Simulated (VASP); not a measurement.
OSZICAR of a VASP run on ZrS₂ (1T layered):

**OSZICAR**
```
       N       E                     dE             d eps       ncg     rms          rms(c)
DAV:   1     0.167708877614E+03    0.16771E+03   -0.11644E+04   768   0.130E+03
DAV:   2    -0.144514174916E+02   -0.18216E+03   -0.18031E+03  1000   0.309E+02
DAV:   3    -0.232438440070E+02   -0.87924E+01   -0.87805E+01  1352   0.647E+01
DAV:   4    -0.234321431740E+02   -0.18830E+00   -0.18828E+00  1072   0.832E+00
DAV:   5    -0.234356542872E+02   -0.35111E-02   -0.35110E-02  1256   0.953E-01    0.170E+01
DAV:   6    -0.214231865923E+02    0.20125E+01   -0.84700E+00   912   0.164E+01    0.854E+00
DAV:   7    -0.213643848387E+02    0.58802E-01   -0.64836E-01  1168   0.488E+00    0.383E+00
DAV:   8    -0.213698404761E+02   -0.54556E-02   -0.81754E-02  1040   0.197E+00    0.800E-01
DAV:   9    -0.213705600033E+02   -0.71953E-03   -0.10374E-02  1048   0.734E-01    0.437E-01
DAV:  10    -0.213708454090E+02   -0.28541E-03   -0.18247E-03  1096   0.320E-01    0.175E-01
DAV:  11    -0.213708050050E+02    0.40404E-04   -0.18128E-04  1048   0.929E-02    0.515E-02
DAV:  12    -0.213708341732E+02   -0.29168E-04   -0.67363E-05   960   0.571E-02    0.280E-02
DAV:  13    -0.213708330006E+02    0.11726E-05   -0.28636E-06   864   0.983E-03    0.151E-02
DAV:  14    -0.213708332773E+02   -0.27672E-06   -0.19168E-06   960   0.803E-03
   1 F= -.22445663E+02 E0= -.22445663E+02  d E =-.224457E+02
       N       E                     dE             d eps       ncg     rms          rms(c)
DAV:   1    -0.213686639938E+02    0.21690E-02   -0.59449E-02   848   0.214E+00    0.362E-01
DAV:   2    -0.213673740371E+02    0.12900E-02   -0.43207E-03   896   0.613E-01    0.140E-01
DAV:   3    -0.213670639076E+02    0.31013E-03   -0.12431E-03  1144   0.245E-01    0.515E-02
DAV:   4    -0.213670859633E+02   -0.22056E-04   -0.70979E-05  1104   0.522E-02    0.357E-02
DAV:   5    -0.213671116257E+02   -0.25662E-04   -0.79337E-05  1240   0.456E-02    0.116E-02
DAV:   6    -0.213671133581E+02   -0.17324E-05   -0.27270E-06   888   0.130E-02    0.501E-03
DAV:   7    -0.213671138919E+02   -0.53383E-06   -0.17256E-07   520   0.436E-03
   2 F= -.22445910E+02 E0= -.22445910E+02  d E =-.246543E-03
       N       E                     dE             d eps       ncg     rms          rms(c)
DAV:   1    -0.213657301932E+02    0.13832E-02   -0.10780E-02   856   0.914E-01    0.154E-01
DAV:   2    -0.213654936944E+02    0.23650E-03   -0.78836E-04   880   0.262E-01    0.594E-02
DAV:   3    -0.213654367079E+02    0.56986E-04   -0.22432E-04  1136   0.104E-01    0.219E-02
DAV:   4    -0.213654417866E+02   -0.50787E-05   -0.12975E-05  1096   0.223E-02    0.153E-02
DAV:   5    -0.213654484656E+02   -0.66790E-05   -0.14466E-05  1272   0.194E-02    0.469E-03
DAV:   6    -0.213654490003E+02   -0.53470E-06   -0.40494E-07   512   0.542E-03
   3 F= -.22445938E+02 E0= -.22445938E+02  d E =-.274770E-03
       N       E                     dE             d eps       ncg     rms          rms(c)
DAV:   1    -0.213649101895E+02    0.53828E-03   -0.72299E-03   776   0.600E-01    0.700E-02
DAV:   2    -0.213648544572E+02    0.55732E-04   -0.45345E-04   856   0.168E-01    0.370E-02
DAV:   3    -0.213648418242E+02    0.12633E-04   -0.29313E-05  1136   0.373E-02    0.198E-02
DAV:   4    -0.213648394713E+02    0.23529E-05   -0.14032E-05  1112   0.220E-02    0.882E-03
DAV:   5    -0.213648405173E+02   -0.10460E-05   -0.15893E-06   608   0.858E-03    0.544E-03
DAV:   6    -0.213648414668E+02   -0.94948E-06   -0.63333E-07   496   0.531E-03
   4 F= -.22446075E+02 E0= -.22446075E+02  d E =-.137182E-03
       N       E                     dE             d eps       ncg     rms          rms(c)
DAV:   1    -0.213635673934E+02    0.12731E-02   -0.64987E-02   776   0.180E+00    0.210E-01
DAV:   2    -0.213630714316E+02    0.49596E-03   -0.40607E-03   840   0.503E-01    0.111E-01
DAV:   3    -0.213629605699E+02    0.11086E-03   -0.26822E-04  1136   0.113E-01    0.586E-02
DAV:   4    -0.213629377539E+02    0.22816E-04   -0.12374E-04  1104   0.653E-02    0.264E-02
DAV:   5    -0.213629427531E+02   -0.49993E-05   -0.18660E-05  1224   0.259E-02    0.168E-02
DAV:   6    -0.213629464156E+02   -0.36625E-05   -0.30904E-06   800   0.131E-02    0.248E-03
DAV:   7    -0.213629466683E+02   -0.25272E-06   -0.74184E-07   424   0.571E-03
   5 F= -.22446420E+02 E0= -.22446420E+02  d E =-.482566E-03
       N       E                     dE             d eps       ncg     rms          rms(c)
DAV:   1    -0.213613257068E+02    0.16207E-02   -0.26044E-01   776   0.360E+00    0.418E-01
DAV:   2    -0.213593340611E+02    0.19916E-02   -0.16235E-02   832   0.101E+00    0.221E-01
DAV:   3    -0.213588923229E+02    0.44174E-03   -0.10946E-03  1128   0.227E-01    0.115E-01
DAV:   4    -0.213588021580E+02    0.90165E-04   -0.48097E-04  1112   0.129E-01    0.530E-02
DAV:   5    -0.213588175386E+02   -0.15381E-04   -0.75643E-05  1208   0.522E-02    0.336E-02
DAV:   6    -0.213588276783E+02   -0.10140E-04   -0.13805E-05  1200   0.264E-02    0.493E-03
DAV:   7    -0.213588282654E+02   -0.58713E-06   -0.27615E-06   728   0.951E-03
   6 F= -.22446807E+02 E0= -.22446807E+02  d E =-.869132E-03
```

Question: Which electronic solver shows in the log?

Answer: It is blocked Davidson (ALGO = Normal, or the opening steps of other solvers). The INCAR had ALGO = Normal.

Question: Can the final energy be trusted as converged?

Answer: Self-consistency was reached. It stopped with EDIFF = 1E-6, NELM = 100, NSW = 60 and EDIFFG = -0.02 after 6 ionic steps (PBE GGA with D3 dispersion (Becke-Johnson damping), plane waves, VASP's PBE PAW potentials (set 64)).

The compound is ZrS2 in the 1T layered structure. This run relaxes it. Symmetry was kept, so distortions that lower it aren't found. The start is the result of an earlier pass.
